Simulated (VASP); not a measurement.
VASP runs on MgAl2O4 (space group Fd-3m) share one base input (PBE GGA, plane waves, VASP's PBE PAW potentials (set 64)) and change the settings named in each case.

File KPOINTS:
```
Automatic mesh
0
Gamma
6 6 6
0 0 0
```

### INCAR
```
SYSTEM = MgAl2O4
PREC = Accurate; ENCUT = 400; LREAL = Auto
LASPH = .TRUE.
EDIFF = 1E-6; NELM = 100; ALGO = Normal
ISMEAR = 0; SIGMA = 0.01
GGA = PE
ISIF = 2
LWAVE = .FALSE.; LCHARG = .FALSE.
```

**POSCAR**
```
MgAl2O4
1
    0.0000000000     4.1298870000     4.1298870000
    4.1298870000     0.0000000000     4.1298870000
    4.1298870000     4.1298870000     0.0000000000
Mg Al O
2 4 8
Direct
  0.2500000000   0.2500000000   0.2500000000
  0.0000000000   0.0000000000   0.0000000000
  0.1250000000   0.6250000000   0.6250000000
  0.6250000000   0.6250000000   0.1250000000
  0.6250000000   0.1250000000   0.6250000000
  0.6250000000   0.6250000000   0.6250000000
  0.8612800000   0.8612800000   0.8612800000
  0.8338400000   0.3887200000   0.3887200000
  0.8612800000   0.8612800000   0.4161600000
  0.3887200000   0.8338400000   0.3887200000
  0.4161600000   0.8612800000   0.8612800000
  0.3887200000   0.3887200000   0.3887200000
  0.8612800000   0.4161600000   0.8612800000
  0.3887200000   0.3887200000   0.8338400000
```

POTCAR, in this order: Mg Al O (PBE.64 set). Program: vasp_std.

```json
[
 {"change": "base run", "E(σ→0) (eV/atom)": "-7.1078", "pressure (GPa)": "-11.30", "largest force (eV/Å)": "0.051", "gap on the mesh (eV)": "4.82"},
 {"change": "ENCUT = 700", "E(σ→0) (eV/atom)": "-7.0989", "pressure (GPa)": "-6.24", "largest force (eV/Å)": "0.072", "gap on the mesh (eV)": "4.82"},
 {"change": "NBANDS = 34", "E(σ→0) (eV/atom)": "-7.1078", "pressure (GPa)": "-11.31", "largest force (eV/Å)": "0.052", "gap on the mesh (eV)": "4.82"},
 {"change": "GGA = RP, IVDW = 11", "E(σ→0) (eV/atom)": "-7.0506", "pressure (GPa)": "-11.54", "largest force (eV/Å)": "0.048", "gap on the mesh (eV)": "4.95"},
 {"change": "SIGMA = 0.5", "E(σ→0) (eV/atom)": "-7.1078", "pressure (GPa)": "-11.30", "largest force (eV/Å)": "0.051", "gap on the mesh (eV)": "4.82"}
]
```
 Energies of different potentials or functionals have different zeros.  The base run's pressure lies -5.06 GPa from that at 700 eV (Pulay error).

Left out are runs that ran out of time, are held back, or changed the cell or the kind of run, fixed moments of cells without a moment, rows past the twelfth, gaps on odd meshes, pressures of charged cells and columns that move by less than the noise.

The structure comes from a computed database's MgAl2O4 entry; how it stands against other phases isn't given here. The cell was not relaxed at this level, forces remain on its atoms, its lattice was scaled by up to 2.5 %.
